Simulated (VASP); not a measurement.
Computed with PBEsol GGA, VASP's PBE PAW potentials (set 64) (plane waves; VASP).

Input for VASP

### KPOINTS
```
k-points along high-symmetry lines
15
Line-mode
Reciprocal
  0.000000   0.000000   0.000000 ! GAMMA
  0.500000  -0.500000   0.500000 ! H

  0.500000  -0.500000   0.500000 ! H
  0.000000   0.000000   0.500000 ! N

  0.000000   0.000000   0.500000 ! N
  0.000000   0.000000   0.000000 ! GAMMA

  0.000000   0.000000   0.000000 ! GAMMA
  0.250000   0.250000   0.250000 ! P

  0.250000   0.250000   0.250000 ! P
  0.500000  -0.500000   0.500000 ! H

  0.250000   0.250000   0.250000 ! P
  0.000000   0.000000   0.500000 ! N
```

File POSCAR:
```
N
1.0
 -1.1968471064   1.1968471064   1.1968471064
  1.1968471064  -1.1968471064   1.1968471064
  1.1968471064   1.1968471064  -1.1968471064
N
1
Cart
  0.0000000000   0.0000000000   0.0000000000
```

### INCAR
```
# general
SYSTEM=N
PREC  =Accurate
ENCUT =520   # plane-wave cut-off (eV)
LREAL =F   # projection in real space or not
LASPH =T   # aspherical one-centre terms
ICHARG=11   # fixed density

# electronic loop
EDIFF =1E-7
NELM  =100
ALGO  =Normal

# smearing
ISMEAR=0   # Gaussian
SIGMA =0.05

# functional
GGA   =PS

# output
LWAVE =F
LCHARG=F
LORBIT=11
```

POTCAR, in this order: N (PBE.64 set). Program: vasp_std. Read from the step before: CHGCAR.

The run wrote:

OUTCAR:
```
 ion  position               nearest neighbor table
   1  0.000  0.000  0.000-
  LATTYP: Found a body centered cubic cell.
 ALAT       =     2.3936942128
 Subroutine PRICEL returns:
 Original cell was already a primitive cell.
 Subroutine GETGRP returns: Found 48 space group operations
The static configuration has the point symmetry O_h .
The dynamic configuration has the point symmetry O_h .
 Subroutine INISYM returns: Found 48 space group operations
   k-points           NKPTS =     90   k-points in BZ     NKDIM =     90   number of bands    NBANDS=      6
   number of dos      NEDOS =    301   number of ions     NIONS =      1
   total plane-waves  NPLWV =   4096
   dimension x,y,z NGX =    16 NGY =   16 NGZ =   16
   dimension x,y,z NGXF=    32 NGYF=   32 NGZF=   32
   ions per type =               1
   PREC   = accura    normal or accurate (medium, high low for compatibility)
   ISTART =      0    job   : 0-new  1-cont  2-samecut
   ICHARG =     11    charge: 1-file 2-atom 10-const
   ISPIN  =      1    spin polarized calculation?
   LNONCOLLINEAR =      F non collinear calculations
   LSORBIT =      F    spin-orbit coupling
   INIWAV =      1    electr: 0-lowe 1-rand  2-diag
   ENCUT  =  520.0 eV  38.22 Ry    6.18 a.u.   3.85  3.85  3.85*2*pi/ulx,y,z
   NELM   =    100;   NELMIN=  2; NELMDL= -5     # of ELM steps
...
```

OSZICAR:
```
       N       E                     dE             d eps       ncg     rms          rms(c)
DAV:   1     0.670793899920E+00    0.67079E+00   -0.26833E+03  1206   0.717E+02
DAV:   2    -0.461979921984E+01   -0.52906E+01   -0.48107E+01  1266   0.945E+01
DAV:   3    -0.466786508733E+01   -0.48066E-01   -0.41527E-01  1344   0.741E+00
DAV:   4    -0.466788782367E+01   -0.22736E-04   -0.22736E-04  1452   0.148E-01
DAV:   5    -0.466788783647E+01   -0.12794E-07   -0.12911E-07  1350   0.282E-03
DAV:   6    -0.466788783668E+01   -0.21350E-09   -0.16762E-10  1332   0.793E-05
   1 F= -.46678878E+01 E0= -.46676079E+01  d E =-.559869E-03
```

OUTCAR:
```
 val. band max:        5.8461226237   @ k =   0.2857   0.1429   0.2857

 cond. band min:       5.9071275034   @ k =   0.1071   0.1071   0.3929



 k-point     1 :       0.0000    0.0000    0.0000
  band No.  band energies     occupation
      1     -14.6743      2.00000
      2      11.2867      0.00000
      3      11.2867      0.00000
      4      11.2867      0.00000
      5      32.8401      0.00000
      6      41.2833      0.00000

 k-point     2 :       0.0357   -0.0357    0.0357
  band No.  band energies     occupation
      1     -14.5671      2.00000
      2      11.1255      0.00000
      3      11.1829      0.00000
      4      11.1829      0.00000
      5      32.9276      0.00000
      6      40.6633      0.00000

 k-point     3 :       0.0714   -0.0714    0.0714
  band No.  band energies     occupation
      1     -14.2456      2.00000
      2      10.6694      0.00000
      3      10.8760      0.00000
      4      10.8760      0.00000
      5      33.1570      0.00000
      6      39.5190      0.00000

 k-point     4 :       0.1071   -0.1071    0.1071
  band No.  band energies     occupation
      1     -13.7125      2.00000
      2       9.9836      0.00000
      3      10.3791      0.00000
      4      10.3791      0.00000
      5      33.4443      0.00000
      6      36.6511      0.00000

 k-point     5 :       0.1429   -0.1429    0.1429
  band No.  band energies     occupation
      1     -12.9723      2.00000
      2       9.1493      0.00000
      3       9.7179      0.00000
      4       9.7179      0.00000
      5      33.6824      0.00000
      6      33.8741      0.00000

 k-point     6 :       0.1786   -0.1786    0.1786
  band No.  band energies     occupation
      1     -12.0321      2.00000
      2       8.2433      0.00000
      3       8.9314      0.00000
      4       8.9314      0.00000
      5      31.3551      0.00000
      6      33.7510      0.00000

...
```

The density is held fixed in this step, so its total energy and stress have no physical meaning. This cell, run without spin polarization, is a metal: the "val. band max" and "cond. band min" are only the highest filled and lowest empty levels among the path's k-points, not the edges of a gap. The occupations also rest on these k-points alone, not on a full mesh.

The structure was generated: N was put into the bcc type (Im-3m), which need not be its known phase. It was relaxed first, which changed the volume by -10 %.
